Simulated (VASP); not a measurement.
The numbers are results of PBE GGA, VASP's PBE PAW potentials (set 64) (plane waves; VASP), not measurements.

Input for VASP

INCAR:
```
ISMEAR = 0   ! Gaussian
PREC = Accurate
LREAL = .FALSE.   ! projection in real space or not
LCHARG = .FALSE.
ALGO = Normal
KGAMMA = .TRUE.
LASPH = .TRUE.
SYSTEM = K2S
NELM = 100
GGA = PE   ! PBE
LWAVE = .FALSE.
ISIF = 2   ! forces and stress, cell fixed
SIGMA = 0.05
EDIFF = 1E-6   ! SCF stop (eV)
ENCUT = 400   ! plane-wave cut-off (eV)
KSPACING = 0.16
```

POSCAR:
```
K2S
1
    0.0000000000     3.7791000000     3.7791000000
    3.7791000000     0.0000000000     3.7791000000
    3.7791000000     3.7791000000     0.0000000000
K S
2 1
Direct
  0.2500000000   0.2500000000   0.2500000000
  0.7500000000   0.7500000000   0.7500000000
  0.0000000000   0.0000000000   0.0000000000
```

POTCAR, in this order: K_sv S (PBE.64 set). Program: vasp_std.

The run wrote:

File OUTCAR:
```
 ion  position               nearest neighbor table
   1  0.250  0.250  0.250-   3 3.27   3 3.27   3 3.27   3 3.27   2 3.78   2 3.78   2 3.78   2 3.78
                             2 3.78   2 3.78
   2  0.750  0.750  0.750-   3 3.27   3 3.27   3 3.27   3 3.27   1 3.78   1 3.78   1 3.78   1 3.78
                             1 3.78   1 3.78
   3  0.000  0.000  0.000-   1 3.27   2 3.27   2 3.27   2 3.27   2 3.27   1 3.27   1 3.27   1 3.27
  LATTYP: Found a face centered cubic cell.
 ALAT       =     7.5582000000
 Subroutine PRICEL returns:
 Original cell was already a primitive cell.
 Subroutine GETGRP returns: Found 48 space group operations
The static configuration has the point symmetry O_h .
The dynamic configuration has the point symmetry O_h .
 Subroutine INISYM returns: Found 48 space group operations
 Subroutine IBZKPT returns following result:
 Found     35 irreducible k-points:

 Following reciprocal coordinates:
            Coordinates               Weight
  0.000000  0.000000  0.000000      1.000000
  0.111111  0.000000  0.000000      8.000000
  0.222222  0.000000  0.000000      8.000000
  0.333333  0.000000  0.000000      8.000000
  0.444444  0.000000  0.000000      8.000000
  0.111111  0.111111  0.000000      6.000000
  0.222222  0.111111  0.000000     24.000000
  0.333333  0.111111  0.000000     24.000000
  0.444444  0.111111  0.000000     24.000000
 -0.444444  0.111111  0.000000     24.000000
 -0.333333  0.111111  0.000000     24.000000
 -0.222222  0.111111  0.000000     24.000000
 -0.111111  0.111111  0.000000     12.000000
  0.222222  0.222222  0.000000      6.000000
  0.333333  0.222222  0.000000     24.000000
  0.444444  0.222222  0.000000     24.000000
 -0.444444  0.222222  0.000000     24.000000
 -0.333333  0.222222  0.000000     24.000000
 -0.222222  0.222222  0.000000     12.000000
  0.333333  0.333333  0.000000      6.000000
  0.444444  0.333333  0.000000     24.000000
...
```

OSZICAR:
```
       N       E                     dE             d eps       ncg     rms          rms(c)
DAV:   1     0.131216623857E+03    0.13122E+03   -0.97770E+03  1120   0.105E+03
DAV:   2    -0.100637430613E+01   -0.13222E+03   -0.13059E+03  1344   0.296E+02
DAV:   3    -0.106739942852E+02   -0.96676E+01   -0.96517E+01  2120   0.636E+01
DAV:   4    -0.108742666739E+02   -0.20027E+00   -0.20025E+00  1568   0.863E+00
DAV:   5    -0.108832917254E+02   -0.90251E-02   -0.90250E-02  1872   0.121E+00    0.500E+00
DAV:   6    -0.947835462039E+01    0.14049E+01   -0.43796E+00  1480   0.855E+00    0.438E+00
DAV:   7    -0.939690337224E+01    0.81451E-01   -0.10574E+00  1456   0.371E+00    0.343E+00
DAV:   8    -0.941421423419E+01   -0.17311E-01   -0.23016E-01  1272   0.201E+00    0.607E-01
DAV:   9    -0.940776503879E+01    0.64492E-02   -0.69046E-02  1488   0.856E-01    0.554E-01
DAV:  10    -0.941338102195E+01   -0.56160E-02   -0.77298E-03  1152   0.396E-01    0.102E-01
DAV:  11    -0.941361897868E+01   -0.23796E-03   -0.27877E-03  1512   0.177E-01    0.430E-02
DAV:  12    -0.941392496097E+01   -0.30598E-03   -0.11820E-03  1176   0.122E-01    0.578E-02
DAV:  13    -0.941390940460E+01    0.15556E-04   -0.15046E-04  1592   0.380E-02    0.132E-02
DAV:  14    -0.941390959665E+01   -0.19205E-06   -0.10293E-05  1064   0.111E-02    0.238E-03
DAV:  15    -0.941390986411E+01   -0.26745E-06   -0.57964E-07  1128   0.414E-03
   1 F= -.94139099E+01 E0= -.94139099E+01  d E =-.146818E-13
```

File OUTCAR:
```
------------------------ aborting loop because EDIFF is reached ----------------------------------------
  FORCE on cell =-STRESS in cart. coord.  units (eV):
  Direction    XX          YY          ZZ          XY          YZ          ZX
  --------------------------------------------------------------------------------------
  Total       -0.4066201     -0.4066201     -0.4066201      0.0000000     -0.0000000      0.0000000
  in kB       -6.0353758     -6.0353758     -6.0353758      0.0000000     -0.0000000      0.0000000
  external PRESSURE =      -6.0353758 kB  Pullay stress =       0.0000000 kB
  volume of cell :      107.94
      direct lattice vectors                 reciprocal lattice vectors
     0.000000000  3.779100000  3.779100000    -0.132306634  0.132306634  0.132306634
     3.779100000  0.000000000  3.779100000     0.132306634 -0.132306634  0.132306634
     3.779100000  3.779100000  0.000000000     0.132306634  0.132306634 -0.132306634
  FREE ENERGIE OF THE ION-ELECTRON SYSTEM (eV)
  ---------------------------------------------------
  free  energy   TOTEN  =        -9.4139098641 eV

  energy  without entropy=       -9.4139098641  energy(sigma->0) =       -9.41390986
```
(Selected blocks of OUTCAR.)

The compound is K2S in the antifluorite structure. The cell was not relaxed at this level. The run is one of a series of settings (KGAMMA = .TRUE., KSPACING = 0.16, KPOINTS file removed against the base run), some of them coarse on purpose.
